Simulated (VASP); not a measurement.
These are PBE GGA with D3 dispersion (Becke-Johnson damping), VASP's PBE PAW potentials (set 64) (plane waves; VASP) values and carry that method's errors.

Input for VASP

### INCAR
```
SYSTEM = Ni3Si
PREC = Accurate
ENCUT = 520
EDIFF = 1E-7
NELM = 100
ALGO = Normal
LREAL = .FALSE.
LASPH = .TRUE.
ISMEAR = 0
SIGMA = 0.05
GGA = PE
IVDW = 12
LMAXMIX = 4
LWAVE = .FALSE.
LCHARG = .FALSE.
LORBIT = 11
ICHARG = 11
```

### POSCAR
```
Ni3Si
1.0
  3.4665628982   0.0000000000   0.0000000000
  0.0000000000   3.4665628982   0.0000000000
  0.0000000000   0.0000000000   3.4665628982
Si Ni
1 3
direct
  0.0000000000   0.0000000000   0.0000000000
  0.0000000000   0.5000000000   0.5000000000
  0.5000000000   0.0000000000   0.5000000000
  0.5000000000   0.5000000000   0.0000000000
```

**KPOINTS**
```
k-points along high-symmetry lines
15
Line-mode
Reciprocal
  0.000000   0.000000   0.000000 ! GAMMA
  0.000000   0.500000   0.000000 ! X

  0.000000   0.500000   0.000000 ! X
  0.500000   0.500000   0.000000 ! M

  0.500000   0.500000   0.000000 ! M
  0.000000   0.000000   0.000000 ! GAMMA

  0.000000   0.000000   0.000000 ! GAMMA
  0.500000   0.500000   0.500000 ! R

  0.500000   0.500000   0.500000 ! R
  0.000000   0.500000   0.000000 ! X

  0.500000   0.500000   0.500000 ! R
  0.500000   0.500000   0.000000 ! M
```

POTCAR, in this order: Si Ni (PBE.64 set). Program: vasp_std. Read from the step before: CHGCAR.

The run wrote:

**OUTCAR**
```
 ion  position               nearest neighbor table
   1  0.000  0.000  0.000-   2 2.45   3 2.45   4 2.45   2 2.45   3 2.45   2 2.45   4 2.45   2 2.45
                             3 2.45   4 2.45   3 2.45   4 2.45
   2  0.000  0.500  0.500-   1 2.45   3 2.45   4 2.45   1 2.45   4 2.45   1 2.45   3 2.45   1 2.45
                             3 2.45   4 2.45   4 2.45   3 2.45
   3  0.500  0.000  0.500-   1 2.45   2 2.45   4 2.45   1 2.45   4 2.45   2 2.45   4 2.45   4 2.45
                             1 2.45   2 2.45   1 2.45   2 2.45
   4  0.500  0.500  0.000-   1 2.45   2 2.45   3 2.45   2 2.45   3 2.45   1 2.45   3 2.45   3 2.45
                             1 2.45   2 2.45   2 2.45   1 2.45
  LATTYP: Found a simple cubic cell.
 ALAT       =     3.4665628982
 Subroutine PRICEL returns:
 Original cell was already a primitive cell.
 Subroutine GETGRP returns: Found 48 space group operations
The static configuration has the point symmetry O_h .
The dynamic configuration has the point symmetry O_h .
 Subroutine INISYM returns: Found 48 space group operations
   k-points           NKPTS =     90   k-points in BZ     NKDIM =     90   number of bands    NBANDS=     21
   number of dos      NEDOS =    301   number of ions     NIONS =      4
   total plane-waves  NPLWV =  21952
   dimension x,y,z NGX =    28 NGY =   28 NGZ =   28
   dimension x,y,z NGXF=    56 NGYF=   56 NGZF=   56
   ions per type =               1   3
   PREC   = accura    normal or accurate (medium, high low for compatibility)
   ISTART =      0    job   : 0-new  1-cont  2-samecut
   ICHARG =     11    charge: 1-file 2-atom 10-const
   ISPIN  =      1    spin polarized calculation?
   LNONCOLLINEAR =      F non collinear calculations
   LSORBIT =      F    spin-orbit coupling
   INIWAV =      1    electr: 0-lowe 1-rand  2-diag
   ENCUT  =  520.0 eV  38.22 Ry    6.18 a.u.   6.45  6.45  6.45*2*pi/ulx,y,z
   NELM   =    100;   NELMIN=  2; NELMDL= -5     # of ELM steps
   EDIFF  = 0.1E-06   stopping-criterion for ELM
   LREAL  =      F    real-space projection
   NLSPLINE    = F    spline interpolate recip. space projectors
   LMAXMIX     =    4 max onsite mixed and CHGCAR
   VOSKOWN=      0    Vosko Wilk Nusair interpolation
   EDIFFG = 0.1E-05   stopping-criterion for IOM
   NSW    =      0    number of steps for IOM
   NBLOCK =      1;   KBLOCK =      1    inner block; outer block
...
```

File OSZICAR:
```
       N       E                     dE             d eps       ncg     rms          rms(c)
DAV:   1     0.192911548216E+03    0.19291E+03   -0.16262E+04  3804   0.222E+03
DAV:   2    -0.133088145481E+02   -0.20622E+03   -0.19933E+03  3780   0.370E+02
DAV:   3    -0.224324253730E+02   -0.91236E+01   -0.87239E+01  4130   0.103E+02
DAV:   4    -0.226177447717E+02   -0.18532E+00   -0.18405E+00  4336   0.127E+01
DAV:   5    -0.226244482558E+02   -0.67035E-02   -0.66995E-02  4782   0.223E+00
DAV:   6    -0.226247487592E+02   -0.30050E-03   -0.30050E-03  5158   0.425E-01
DAV:   7    -0.226247567861E+02   -0.80269E-05   -0.80260E-05  4991   0.538E-02
DAV:   8    -0.226247568798E+02   -0.93788E-07   -0.94620E-07  3298   0.478E-03
   1 F= -.24671340E+02 E0= -.24668721E+02  d E =-.523878E-02
```

**OUTCAR**
```
 val. band max:       11.1440877852   @ k =   0.1071   0.1071   0.0000

 cond. band min:      11.1608635327   @ k =   0.0714   0.5000   0.0000



 k-point     1 :       0.0000    0.0000    0.0000
  band No.  band energies     occupation
      1      -1.0264      2.00000
      2       6.0879      2.00000
      3       6.9161      2.00000
      4       6.9161      2.00000
      5       7.4627      2.00000
      6       7.4627      2.00000
      7       7.4627      2.00000
      8       9.5485      2.00000
      9       9.5485      2.00000
     10       9.5485      2.00000
     11      10.2469      2.00000
     12      10.2469      2.00000
     13      10.2469      2.00000
     14      10.5260      2.00000
     15      10.5260      2.00000
     16      10.8634      2.00000
     17      11.2145      0.06440
     18      11.2145      0.06440
     19      11.2145      0.06440
     20      16.3246      0.00000
     21      17.6611      0.00000

 k-point     2 :       0.0000    0.0357    0.0000
  band No.  band energies     occupation
      1      -1.0110      2.00000
      2       6.0926      2.00000
      3       6.8945      2.00000
      4       6.9272      2.00000
      5       7.4616      2.00000
      6       7.4616      2.00000
      7       7.4674      2.00000
      8       9.5087      2.00000
      9       9.5087      2.00000
     10       9.5434      2.00000
     11      10.1847      2.00000
     12      10.2723      2.00000
     13      10.2723      2.00000
     14      10.5264      2.00000
     15      10.5371      2.00000
     16      10.8569      2.00000
     17      11.2145      0.06434
     18      11.2423      0.00836
     19      11.2423      0.00836
     20      16.3679      0.00000
     21      17.6590      0.00000

 k-point     3 :       0.0000    0.0714    0.0000
  band No.  band energies     occupation
      1      -0.9648      2.00000
      2       6.1044      2.00000
      3       6.8303      2.00000
      4       6.9603      2.00000
...
```

The density is held fixed in this step, so its total energy and stress have no physical meaning.

The compound is Ni3Si in the L1_2 structure. It was relaxed first. The run is not spin-polarised, so no magnetic state was tried. It gives a metal: the "val. band max" and "cond. band min" in OUTCAR are only the sampled levels just below and above the Fermi level, not the edges of a gap.
